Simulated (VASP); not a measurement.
Level of theory: HSE06 screened hybrid, VASP's PBE PAW potentials (set 64) (plane waves; VASP).

VASP input:

File KPOINTS:
```
Automatic mesh
0
Gamma
1 1 1
0 0 0
```

**POSCAR**
```
Zn36O35S
1
    4.9323206973    -8.5430314063     0.0000000000
    4.9323206973     8.5430314063     0.0000000000
    0.0000000000     0.0000000000    10.5847754337
Zn O S
36 35 1
Direct
  0.2240251251   0.1118384404   0.2502956727
  0.1099350323   0.2216152704   0.0030584876
  0.2181455923   0.1095334639   0.7530654629
  0.1109077276   0.2219733327   0.4996797662
  0.2240818749   0.4455357094   0.2501354178
  0.1113333051   0.5558473108   0.0024974921
  0.2183683932   0.4419663096   0.7529190966
  0.1121029522   0.5565876433   0.5017406384
  0.2222780078   0.7778060216   0.2507015713
  0.1113880103   0.8887354996   0.0027014825
  0.2221314898   0.7777573743   0.7522771470
  0.1119887704   0.8883480996   0.5017966714
  0.5542265769   0.1116980069   0.2503083034
  0.4432540890   0.2199717099   0.9934334162
  0.5578340922   0.1094114905   0.7529925158
  0.4315767906   0.1963663126   0.5107666558
  0.5558337184   0.4443865268   0.2248928678
  0.4433010313   0.5566167351   0.9934759612
  0.5558194820   0.4442948147   0.7468018965
  0.4318719528   0.5679168084   0.5105715218
  0.5543178324   0.7758495980   0.2501949423
  0.4441035421   0.8887142759   0.0025382681
  0.5577391242   0.7814097099   0.7529024074
  0.4431878851   0.8878741530   0.5017709184
  0.8886692525   0.1110370099   0.2517509837
  0.7782403782   0.2216870151   0.0031564453
  0.8886364142   0.1110465010   0.7507635771
  0.7774746870   0.2223722970   0.4996033921
  0.8884111084   0.4458220713   0.2503457407
  0.7801684366   0.5567835307   0.9933820002
  0.8906702791   0.4420819459   0.7530127655
  0.8038697925   0.5685360847   0.5108519846
  0.8883381144   0.7760375065   0.2503104894
  0.7782349405   0.8898960312   0.0029876536
  0.8906249756   0.7818787917   0.7530668562
  0.7777164245   0.8885124929   0.4997112140
  0.2176247587   0.1066473328   0.4395499529
  0.1113985433   0.2223896902   0.1921323273
  0.2192296193   0.1099003717   0.9409457730
  0.1104815473   0.2218723637   0.6892477140
  0.2178123601   0.4440056844   0.4394291418
  0.1112662250   0.5556049954   0.1911146728
  0.2193302370   0.4425454530   0.9408546808
  0.1115831027   0.5561291189   0.6907700483
  0.2222067086   0.7775515784   0.4403509255
  0.1112034623   0.8889555876   0.1912738660
  0.2222746689   0.7777764589   0.9411674848
  0.1114554279   0.8886782816   0.6908015897
  0.5553524023   0.1062216642   0.4396243800
  0.4420682175   0.2176486178   0.1818917341
  0.5573245001   0.1099653460   0.9409310523
  0.4418563441   0.2172478417   0.6980156557
  0.4422346927   0.5576902829   0.1818987106
  0.5556699216   0.4444614656   0.9376153646
  0.4420971345   0.5576752419   0.6978786991
  0.5557090401   0.7821051589   0.4395188941
  0.4444705523   0.8888253373   0.1911142569
  0.5573475992   0.7806720464   0.9408735709
  0.4438344101   0.8884461377   0.6908640003
  0.8885673764   0.1108954283   0.4406797852
  0.7774782407   0.2225988255   0.1922321167
  0.8887365754   0.1110396114   0.9403494174
  0.7778077971   0.2220684098   0.6892542105
  0.8936931496   0.4445211116   0.4395976635
  0.7825334035   0.5580141040   0.1818713396
  0.8900306487   0.4426030998   0.9409327276
  0.7828461817   0.5581328321   0.6980945582
  0.8936380191   0.7824041299   0.4395604453
  0.7774475763   0.8883187530   0.1920758662
  0.8901940185   0.7808704695   0.9409901019
  0.7778561070   0.8891408949   0.6893171315
  0.5560542290   0.4442293779   0.4389344570
```

**INCAR**
```
AEXX  =  0.25
ALGO  =  Normal
EDIFF  =  1E-5
ENCUT  =  400
GGA  =  PE
HFSCREEN  =  0.2
ISIF  =  0
ISMEAR  =  0
ISPIN  =  2
ISYM  =  0
LASPH  =  .True.
LCHARG  =  .False.
LHFCALC  =  .True.
LMAXMIX  =  4
LORBIT  =  10
LREAL  =  Auto
LWAVE  =  .False.
MAGMOM  =  72*0.0139
NELECT  =  649.0
NELM  =  50
NELMIN  =  4
NUPDOWN  =  1
PREC  =  Normal
PRECFOCK  =  Fast
SIGMA  =  0.05
SYSTEM  =  Zn36O35S
```

POTCAR, in this order: Zn O S (PBE.64 set). Program: vasp_gam. Read from the step before: WAVECAR.

The run wrote:

### OSZICAR
```
       N       E                     dE             d eps       ncg     rms          rms(c)
DAV:   1    -0.403514640819E+03   -0.40351E+03   -0.23545E+01  1926   0.431E+01    0.103E+01
DAV:   2    -0.403339102724E+03    0.17554E+00   -0.11672E+01  1905   0.143E+01    0.352E+00
DAV:   3    -0.403373550504E+03   -0.34448E-01   -0.94799E-01  2076   0.414E+00    0.199E+00
DAV:   4    -0.403378239770E+03   -0.46893E-02   -0.14523E-01  1761   0.868E-01    0.112E+00
DAV:   5    -0.403373532516E+03    0.47073E-02   -0.41604E-03  2040   0.324E-01    0.657E-01
DAV:   6    -0.403371647517E+03    0.18850E-02   -0.13137E-03  1986   0.137E-01    0.393E-01
DAV:   7    -0.403371125260E+03    0.52226E-03   -0.78579E-04  1815   0.664E-02    0.237E-01
DAV:   8    -0.403370944502E+03    0.18076E-03   -0.96223E-05  1446   0.375E-02    0.138E-01
DAV:   9    -0.403370878630E+03    0.65872E-04   -0.51908E-05  1635   0.201E-02    0.812E-02
DAV:  10    -0.403370853484E+03    0.25147E-04   -0.10763E-05  1032   0.142E-02    0.482E-02
DAV:  11    -0.403370843001E+03    0.10483E-04   -0.94869E-06   960   0.115E-02    0.292E-02
DAV:  12    -0.403370838047E+03    0.49535E-05   -0.46740E-06   915   0.137E-02
   1 F= -.40337084E+03 E0= -.40337084E+03  d E =-.139812E-13  mag=     1.0000
```

**OUTCAR**
```
------------------------ aborting loop because EDIFF is reached ----------------------------------------
  volume of cell :      892.02
      direct lattice vectors                 reciprocal lattice vectors
     4.932320697 -8.543031406  0.000000000     0.101372159 -0.058527234  0.000000000
     4.932320697  8.543031406  0.000000000     0.101372159  0.058527234  0.000000000
     0.000000000  0.000000000 10.584775434     0.000000000  0.000000000  0.094475316
  FREE ENERGIE OF THE ION-ELECTRON SYSTEM (eV)
  ---------------------------------------------------
  free  energy   TOTEN  =      -403.3708380472 eV

  energy  without entropy=     -403.3708380472  energy(sigma->0) =     -403.37083805

  exchange ACFDT corr.  =         0.00000000  see jH, gK, PRB 81, 115126

 total charge

# of ion       s       p       d       tot
------------------------------------------
    1        0.415   0.448   9.924  10.788
    2        0.418   0.453   9.925  10.797
    3        0.421   0.461   9.928  10.810
    4        0.415   0.448   9.924  10.787
    5        0.416   0.448   9.924  10.788
    6        0.419   0.454   9.926  10.799
    7        0.421   0.460   9.928  10.809
    8        0.426   0.473   9.932  10.831
    9        0.418   0.452   9.924  10.795
   10        0.419   0.455   9.926  10.799
   11        0.418   0.451   9.925  10.794
   12        0.426   0.473   9.932  10.831
   13        0.415   0.448   9.924  10.787
   14        0.419   0.459   9.928  10.806
   15        0.421   0.460   9.928  10.809
   16        0.455   0.500   9.915  10.871
   17        0.448   0.487   9.914  10.848
   18        0.419   0.459   9.928  10.806
   19        0.411   0.437   9.921  10.769
   20        0.455   0.500   9.915  10.870
   21        0.415   0.448   9.924  10.788
   22        0.419   0.455   9.926  10.799
   23        0.421   0.460   9.928  10.809
   24        0.426   0.473   9.932  10.831
   25        0.417   0.450   9.924  10.791
   26        0.418   0.453   9.925  10.797
   27        0.417   0.449   9.923  10.790
   28        0.414   0.447   9.924  10.786
   29        0.415   0.448   9.924  10.787
   30        0.419   0.459   9.928  10.806
   31        0.421   0.460   9.928  10.809
   32        0.455   0.500   9.916  10.871
   33        0.415   0.448   9.924  10.788
   34        0.419   0.454   9.925  10.798
   35        0.421   0.461   9.928  10.810
   36        0.415   0.448   9.924  10.787
   37        1.576   3.506   0.000   5.082
   38        1.577   3.496   0.000   5.073
   39        1.577   3.502   0.000   5.079
   40        1.577   3.496   0.000   5.073
   41        1.576   3.505   0.000   5.082
   42        1.577   3.498   0.000   5.074
   43        1.577   3.502   0.000   5.078
   44        1.577   3.497   0.000   5.074
   45        1.577   3.498   0.000   5.075
   46        1.577   3.498   0.000   5.075
   47        1.577   3.495   0.000   5.072
   48        1.577   3.497   0.000   5.075
   49        1.576   3.506   0.000   5.082
   50        1.577   3.502   0.000   5.078
   51        1.577   3.502   0.000   5.078
   52        1.578   3.499   0.000   5.077
   53        1.577   3.501   0.000   5.078
   54        1.578   3.491   0.000   5.069
   55        1.578   3.499   0.000   5.077
   56        1.576   3.505   0.000   5.082
   57        1.577   3.498   0.000   5.075
   58        1.577   3.502   0.000   5.078
   59        1.577   3.497   0.000   5.074
   60        1.576   3.499   0.000   5.076
   61        1.577   3.496   0.000   5.072
   62        1.577   3.495   0.000   5.072
   63        1.577   3.496   0.000   5.073
   64        1.576   3.506   0.000   5.082
   65        1.577   3.502   0.000   5.078
   66        1.577   3.502   0.000   5.078
   67        1.578   3.499   0.000   5.077
   68        1.576   3.506   0.000   5.082
   69        1.577   3.496   0.000   5.072
   70        1.577   3.502   0.000   5.079
   71        1.577   3.496   0.000   5.073
   72        1.308   2.557   0.000   3.865
--------------------------------------------------
tot         71.703 141.581 357.292 570.576

 magnetization (x)

# of ion       s       p       d       tot
------------------------------------------
    1        0.010   0.000  -0.001   0.010
    2        0.010   0.000  -0.001   0.010
    3        0.010   0.000  -0.001   0.009
    4        0.010   0.000  -0.001   0.010
    5        0.010   0.000  -0.001   0.010
    6        0.010   0.000  -0.001   0.010
    7        0.010   0.000  -0.001   0.009
    8        0.008   0.000  -0.001   0.008
    9        0.010   0.000  -0.001   0.010
   10        0.010   0.000  -0.001   0.010
   11        0.010   0.000  -0.001   0.010
   12        0.008   0.000  -0.001   0.008
   13        0.010   0.000  -0.001   0.010
...
```
(Selected blocks of OUTCAR.)

The cell is charged, with a uniform compensating background. The supercell is sampled at Γ alone, which is coarse: total energies, pressure and levels can be off, energies of defects by several tenths of an eV.

The cell is a supercell with a defect, built from ZnO (wurtzite): S_O, charge -1. Sulfur is isovalent with oxygen, and the added electron sits in the conduction band, spread over the whole cell (about 0.01 μB on each Zn), so this is not a localised charge state of the defect. The cell's shape comes from a PBE relaxation.
